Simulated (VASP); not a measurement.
Method: PBE GGA, VASP's PBE PAW potentials (set 64) (plane waves; VASP 6.6.1).

VASP ran on this input.

### INCAR
```
SYSTEM = Gd
PREC = Accurate
ENCUT = 480
EDIFF = 1E-7
NELM = 100
ALGO = Normal
LREAL = .FALSE.
LASPH = .TRUE.
ISMEAR = 1
SIGMA = 0.1
GGA = PE
LMAXMIX = 6
LWAVE = .FALSE.
LCHARG = .FALSE.
ISIF = 2
```

### POSCAR
```
Gd
1
    1.8273845552    -3.1651226744    -0.0000000000
    1.8273845552     3.1651226744     0.0000000000
    0.0000000000    -0.0000000000     5.7100685706
Gd
2
Direct
  0.3649273520   0.6350726480   0.2500000000
  0.6666670000   0.3333330000   0.7500000000
```

KPOINTS:
```
K-points
0
G
  10 10 6
0 0 0
```

POTCAR, in this order: Gd_3 (PBE.64 set). Program: vasp_std.

The resulting files:

OSZICAR:
```
       N       E                     dE             d eps       ncg     rms          rms(c)
DAV:   1     0.382456564092E+02    0.38246E+02   -0.86198E+03  3224   0.116E+03
DAV:   2    -0.738006916227E+01   -0.45626E+02   -0.44554E+02  3559   0.229E+02
DAV:   3    -0.909767811133E+01   -0.17176E+01   -0.16300E+01  4319   0.272E+01
DAV:   4    -0.913294930697E+01   -0.35271E-01   -0.34805E-01  3892   0.393E+00
DAV:   5    -0.913405475552E+01   -0.11054E-02   -0.11049E-02  4811   0.526E-01    0.226E+01
DAV:   6    -0.913481878537E+01   -0.76403E-03   -0.21624E-02  3599   0.118E+00    0.135E+01
DAV:   7    -0.914314778457E+01   -0.83290E-02   -0.39250E-02  3469   0.159E+00    0.212E-01
DAV:   8    -0.914282449753E+01    0.32329E-03   -0.22020E-03  3779   0.351E-01    0.582E-02
DAV:   9    -0.914283414695E+01   -0.96494E-05   -0.20900E-04  4078   0.106E-01    0.356E-02
DAV:  10    -0.914282873059E+01    0.54164E-05   -0.30883E-05  3788   0.393E-02    0.426E-02
DAV:  11    -0.914283037481E+01   -0.16442E-05   -0.51920E-06  3569   0.162E-02    0.309E-03
DAV:  12    -0.914283051743E+01   -0.14263E-06   -0.32028E-07  4011   0.388E-03    0.413E-03
DAV:  13    -0.914283043426E+01    0.83177E-07   -0.24933E-08  1937   0.127E-03
   1 F= -.91428304E+01 E0= -.91425565E+01  d E =-.821874E-03
```

### OUTCAR
```
------------------------ aborting loop because EDIFF is reached ----------------------------------------
  FORCE on cell =-STRESS in cart. coord.  units (eV):
  Direction    XX          YY          ZZ          XY          YZ          ZX
  --------------------------------------------------------------------------------------
  Total       -0.3625463      0.0891768      0.1355404      0.0000000     -0.0000000      0.0000000
  in kB       -8.7939136      2.1630706      3.2876643      0.0000000     -0.0000000      0.0000000
  external PRESSURE =      -1.1143929 kB  Pullay stress =       0.0000000 kB
  volume of cell :       66.05
      direct lattice vectors                 reciprocal lattice vectors
     1.827384555 -3.165122674  0.000000000     0.273615096 -0.157971760  0.000000000
     1.827384555  3.165122674  0.000000000     0.273615096  0.157971760  0.000000000
     0.000000000  0.000000000  5.710068571     0.000000000  0.000000000  0.175129245
 POSITION                                       TOTAL-FORCE (eV/Angst)
 -----------------------------------------------------------------------------------
      1.82738      0.85504      1.42752         0.000000      0.211264      0.000000
      1.82738     -1.05504      4.28255         0.000000     -0.211264      0.000000
 -----------------------------------------------------------------------------------
    total drift:                               -0.000000      0.000001      0.000000
  FREE ENERGIE OF THE ION-ELECTRON SYSTEM (eV)
  ---------------------------------------------------
  free  energy   TOTEN  =        -9.1428304343 eV

  energy  without entropy=       -9.1420085604  energy(sigma->0) =       -9.14255648
```
(Selected blocks of OUTCAR.)

The 4f electrons are frozen in the core of the lanthanide potential, so 4f levels, which can set the real gap, and their magnetism are missing.

The compound is Gd in the hcp structure. This cell was strained or had an atom moved on purpose.
